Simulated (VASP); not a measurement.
VASP input:

File KPOINTS:
```
Automatic mesh
0
Gamma
6 6 6
0 0 0
```

**INCAR**
```
SYSTEM = SnTe
PREC = Accurate
ENCUT = 400
EDIFF = 1E-6
NELM = 100
ALGO = Normal
LREAL = .FALSE.
LASPH = .TRUE.
ISMEAR = 0
SIGMA = 1.5
GGA = PE
LMAXMIX = 4
LWAVE = .FALSE.
LCHARG = .FALSE.
ISIF = 2
```

File POSCAR:
```
SnTe
1
    0.0000000000     3.1600000000     3.1600000000
    3.1600000000     0.0000000000     3.1600000000
    3.1600000000     3.1600000000     0.0000000000
Sn Te
1 1
Direct
  0.0000000000   0.0000000000   0.0000000000
  0.5000000000   0.5000000000   0.5000000000
```

POTCAR, in this order: Sn_d Te (PBE.64 set). Program: vasp_std.

Output of the run:

**standard output**
```
 POSCAR found type information on POSCAR SnTe
 POSCAR found :  2 types and       2 ions
 Reading from existing POTCAR
 Reading from existing POTCAR
 LDA part: xc-table for (Slater+PW92), standard interpolation
 POSCAR, INCAR and KPOINTS ok, starting setup
 WAVECAR not read
 entering main loop
       N       E                     dE             d eps       ncg     rms          rms(c)
DAV:   1     0.109838166375E+03    0.10984E+03   -0.85167E+03   454   0.138E+03
DAV:   2     0.877709743863E+00   -0.10896E+03   -0.10733E+03   478   0.321E+02
DAV:   3    -0.772118665024E+01   -0.85989E+01   -0.84914E+01   598   0.906E+01
DAV:   4    -0.792788010337E+01   -0.20669E+00   -0.20660E+00   514   0.153E+01
DAV:   5    -0.793633231707E+01   -0.84522E-02   -0.84521E-02   656   0.282E+00    0.551E+00
DAV:   6    -0.791268585812E+01    0.23646E-01   -0.66861E-02   586   0.227E+00    0.343E+00
DAV:   7    -0.791593364071E+01   -0.32478E-02   -0.27213E-02   546   0.114E+00    0.534E-01
DAV:   8    -0.791570589149E+01    0.22775E-03   -0.43843E-03   546   0.636E-01    0.132E-01
DAV:   9    -0.791582403904E+01   -0.11815E-03   -0.29365E-04   490   0.168E-01    0.567E-02
DAV:  10    -0.791582894854E+01   -0.49095E-05   -0.21418E-05   546   0.483E-02    0.280E-02
DAV:  11    -0.791583075760E+01   -0.18091E-05   -0.13973E-05   478   0.368E-02    0.508E-03
DAV:  12    -0.791583075861E+01   -0.10141E-08   -0.98413E-07   302   0.130E-02
   1 F= -.79158308E+01 E0= -.74256351E+01  d E =-.980391E+00
```

OUTCAR:
```
------------------------ aborting loop because EDIFF is reached ----------------------------------------
  FORCE on cell =-STRESS in cart. coord.  units (eV):
  Direction    XX          YY          ZZ          XY          YZ          ZX
  --------------------------------------------------------------------------------------
  Total        0.7955105      0.7955105      0.7955105      0.0000000     -0.0000000      0.0000000
  in kB       20.1959949     20.1959949     20.1959949      0.0000000     -0.0000000      0.0000000
  external PRESSURE =      20.1959949 kB  Pullay stress =       0.0000000 kB
  volume of cell :       63.11
      direct lattice vectors                 reciprocal lattice vectors
     0.000000000  3.160000000  3.160000000    -0.158227848  0.158227848  0.158227848
     3.160000000  0.000000000  3.160000000     0.158227848 -0.158227848  0.158227848
     3.160000000  3.160000000  0.000000000     0.158227848  0.158227848 -0.158227848
 POSITION                                       TOTAL-FORCE (eV/Angst)
 -----------------------------------------------------------------------------------
      0.00000      0.00000      0.00000         0.000000      0.000000      0.000000
      3.16000      3.16000      3.16000         0.000000     -0.000000      0.000000
 -----------------------------------------------------------------------------------
    total drift:                               -0.000000      0.000000      0.000000
  FREE ENERGIE OF THE ION-ELECTRON SYSTEM (eV)
  ---------------------------------------------------
  free  energy   TOTEN  =        -7.9158307586 eV

  energy  without entropy=       -6.9354395090  energy(sigma->0) =       -7.42563513
```
(Selected blocks of OUTCAR.)

Read input and log: which fault does this run have?
(A) the Γ-only program was given a k-mesh
(B) NBANDS is too small to hold all electrons
(C) SIGMA is far too large
(D) selective dynamics freezes every atom

C, SIGMA is far too large. The run ends without an error. Against the sound run, the energy per atom (σ→0) goes up by 0.062 eV/atom; the pressure increases by 0.28 GPa; the smeared occupations make the run read as a metal, where the sound run has a gap of 0.07 eV on this mesh (both without spin–orbit coupling).

To mend it, set SIGMA = 0.05.

The mended run (PBE GGA, plane waves, VASP's PBE PAW potentials (set 64)) converges, and its OSZICAR ends with
```
   1 F= -.75492994E+01 E0= -.75489832E+01  d E =-.632414E-03
```

The compound is SnTe in the rock salt structure, which distorts at low temperature. The cell was not relaxed at this level.
